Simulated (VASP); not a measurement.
Take MgTe (zinc blende), without spin-orbit terms, in VASP with PAW potentials, and its band gap. The mesh is coarse and the basis finite, so the quasiparticle values are not converged.

Task: One run gives 4.15 eV. Which level is it?
A) evGW0@PBE (starting cell)
B) HSE06 (PBE cell)
C) PBE (own cell)
D) Hartree-Fock (PBE cell)

Result: A, evGW0@PBE (starting cell).  The others give 3.09 (HSE06 (PBE cell)), 2.32 (PBE (own cell)), 8.04 (Hartree-Fock (PBE cell)).

Only levels that ran to the end are used. Left out are those held back, those with too coarse a band path, GW runs whose mesh misses a band edge, hybrids' fits of cells that aren't cubic and levels without matching references; a question may draw on a part of the rest.

The compound is MgTe in the zinc blende structure, whereas wurtzite is the usual form.
